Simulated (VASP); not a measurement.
Level of theory: r2SCAN meta-GGA, VASP's PBE PAW potentials (set 64) (plane waves; VASP).

The input files of a VASP run:

**INCAR**
```
ALGO  =  Normal
EDIFF  =  1E-6
EDIFFG  =  -0.02
ENCUT  =  400
IBRION  =  2
ISIF  =  3
ISMEAR  =  1
ISPIN  =  2
LASPH  =  T
LCHARG  =  F
LMAXMIX  =  4
LMIXTAU  =  T
LORBIT  =  10
LREAL  =  F
LWAVE  =  F
MAGMOM  =  2*3.8 2*-0.2
METAGGA  =  R2SCAN
NELM  =  100
NSW  =  60
PREC  =  Accurate
SIGMA  =  0.1
SYSTEM  =  MnSb
```

### KPOINTS
```
Automatic mesh
0
Gamma
8 8 5
0 0 0
```

File POSCAR:
```
MnSb
1
    2.0674951383    -3.5810067056     0.0000000000
    2.0674951383     3.5810067056     0.0000000000
    0.0000000000     0.0000000000     5.7259804434
Mn Sb
2 2
Direct
  1.0000000000   1.0000000000   0.5000000000
  1.0000000000   1.0000000000   1.0000000000
  0.3333330000   0.6666670000   0.2500000000
  0.6666670000   0.3333330000   0.7500000000
```

POTCAR, in this order: Mn_pv Sb (PBE.64 set). Program: vasp_std.

Output

### OSZICAR
```
       N       E                     dE             d eps       ncg     rms          rms(c)
DAV:   1     0.218456307861E+03    0.21846E+03   -0.17447E+04  3680   0.117E+03
DAV:   2    -0.734466473323E+02   -0.29190E+03   -0.28184E+03  3200   0.352E+02
DAV:   3    -0.886079228154E+02   -0.15161E+02   -0.14747E+02  3710   0.889E+01
DAV:   4    -0.889497994483E+02   -0.34188E+00   -0.34059E+00  3422   0.128E+01
DAV:   5    -0.889567879710E+02   -0.69885E-02   -0.69875E-02  3608   0.217E+00    0.147E+01
DAV:   6    -0.854915499723E+02    0.34652E+01   -0.30659E+01  3372   0.616E+01    0.181E+01
DAV:   7    -0.821830168007E+02    0.33085E+01   -0.59402E+00  3252   0.295E+01    0.616E+00
DAV:   8    -0.818764120095E+02    0.30660E+00   -0.83796E-01  3320   0.641E+00    0.379E+00
DAV:   9    -0.817528752927E+02    0.12354E+00   -0.33395E-01  3332   0.447E+00    0.172E+00
DAV:  10    -0.819479510832E+02   -0.19508E+00   -0.11061E-01  3210   0.276E+00    0.742E-01
DAV:  11    -0.819850798986E+02   -0.37129E-01   -0.21853E-02  3400   0.989E-01    0.260E-01
DAV:  12    -0.819929770317E+02   -0.78971E-02   -0.56918E-03  3280   0.494E-01    0.116E-01
DAV:  13    -0.819937959617E+02   -0.81893E-03   -0.71729E-04  3388   0.156E-01    0.662E-02
DAV:  14    -0.819938366492E+02   -0.40688E-04   -0.10922E-04  3282   0.779E-02    0.417E-02
DAV:  15    -0.819938206751E+02    0.15974E-04   -0.88447E-05  3200   0.621E-02    0.256E-02
DAV:  16    -0.819938563894E+02   -0.35714E-04   -0.65977E-06  3356   0.234E-02    0.163E-02
DAV:  17    -0.819938745295E+02   -0.18140E-04   -0.95750E-06  3208   0.219E-02    0.275E-03
DAV:  18    -0.819938852890E+02   -0.10760E-04   -0.16278E-06  2268   0.877E-03    0.153E-03
DAV:  19    -0.819938836360E+02    0.16529E-05   -0.10869E-07  1636   0.236E-03    0.491E-04
DAV:  20    -0.819938841031E+02   -0.46711E-06   -0.19668E-08  1620   0.987E-04
   1 F= -.81993884E+02 E0= -.81994010E+02  d E =-.819939E+02  mag=     7.2449
       N       E                     dE             d eps       ncg     rms          rms(c)
DAV:   1    -0.820110540786E+02   -0.17170E-01   -0.22538E-01  3308   0.573E+00    0.129E+00
DAV:   2    -0.820016879990E+02    0.93661E-02   -0.12334E-01  3396   0.436E+00    0.141E+00
DAV:   3    -0.819945972360E+02    0.70908E-02   -0.15735E-02  3416   0.158E+00    0.186E-01
DAV:   4    -0.819942560816E+02    0.34115E-03   -0.19432E-03  3602   0.335E-01    0.123E-01
DAV:   5    -0.819940438844E+02    0.21220E-03   -0.73203E-04  3300   0.216E-01    0.432E-02
DAV:   6    -0.819940670580E+02   -0.23174E-04   -0.24503E-05  3218   0.338E-02    0.289E-02
DAV:   7    -0.819940765997E+02   -0.95417E-05   -0.92054E-06  3296   0.225E-02    0.127E-02
DAV:   8    -0.819941010528E+02   -0.24453E-04   -0.17094E-06  2366   0.105E-02    0.215E-03
DAV:   9    -0.819941042495E+02   -0.31967E-05   -0.20556E-07  1596   0.425E-03    0.129E-03
DAV:  10    -0.819941051702E+02   -0.92072E-06   -0.67114E-08  1582   0.206E-03
   2 F= -.81994105E+02 E0= -.81994053E+02  d E =-.221067E-03  mag=     7.2660
```

File OUTCAR:
```
------------------------ aborting loop because EDIFF is reached ----------------------------------------
  FORCE on cell =-STRESS in cart. coord.  units (eV):
  Direction    XX          YY          ZZ          XY          YZ          ZX
  --------------------------------------------------------------------------------------
  Total       -0.0382203     -0.0382203      0.0196425     -0.0000000      0.0000000     -0.0000000
  in kB       -0.7186226     -0.7186226      0.3693209     -0.0000000      0.0000000     -0.0000000
  external PRESSURE =      -0.3559748 kB  Pullay stress =       0.0000000 kB
  volume of cell :       85.21
      direct lattice vectors                 reciprocal lattice vectors
     2.070683905 -3.586529811 -0.000000000     0.241466116 -0.139410524  0.000000000
     2.070683905  3.586529811 -0.000000000     0.241466116  0.139410524  0.000000000
    -0.000000000  0.000000000  5.737004444     0.000000000  0.000000000  0.174306994
 POSITION                                       TOTAL-FORCE (eV/Angst)
 -----------------------------------------------------------------------------------
      2.07068     -3.58653      2.86850        -0.000000      0.000000      0.000000
      2.07068     -3.58653     -0.00000        -0.000000      0.000000      0.000000
      2.07068      1.19551      1.43425        -0.000000     -0.000000     -0.000000
      2.07068     -1.19551      4.30275         0.000000      0.000000      0.000000
 -----------------------------------------------------------------------------------
    total drift:                                0.000000     -0.000000      0.000000
  FREE ENERGIE OF THE ION-ELECTRON SYSTEM (eV)
  ---------------------------------------------------
  free  energy   TOTEN  =       -81.9941051702 eV

  energy  without entropy=      -81.9939472869  energy(sigma->0) =      -81.99405254

 total charge

# of ion       s       p       d       tot
------------------------------------------
    1        0.296   6.226   4.982  11.504
    2        0.296   6.226   4.982  11.504
    3        1.127   1.315   0.040   2.482
    4        1.127   1.315   0.040   2.482
--------------------------------------------------
tot          2.846  15.083  10.044  27.973

 magnetization (x)

# of ion       s       p       d       tot
------------------------------------------
    1        0.042   0.032   3.704   3.778
    2        0.042   0.032   3.704   3.778
    3        0.012  -0.203   0.004  -0.187
    4        0.012  -0.203   0.004  -0.187
--------------------------------------------------
tot          0.109  -0.342   7.416   7.183

 reached required accuracy - stopping structural energy minimisation
```
(Selected blocks of OUTCAR.)

**CONTCAR**
```
MnSb
   1.00000000000000
     2.0706839046089827   -3.5865298112384751   -0.0000000000000000
     2.0706839046089827    3.5865298112384751   -0.0000000000000000
    -0.0000000000000000    0.0000000000000000    5.7370044444729551
  Mn              Sb
     2     2
Direct
     1.0000000000000000    0.0000000000000000    0.5000000000000000
     1.0000000000000000    0.0000000000000000    0.0000000000000000
     0.3333330000000032    0.6666669999999968    0.2500000000000000
     0.6666669999999968    0.3333330000000032    0.7500000000000000
```

The compound is MnSb in the NiAs type structure. This run relaxes it. Symmetry was kept, so distortions that lower it aren't found. The start is the result of an earlier pass.
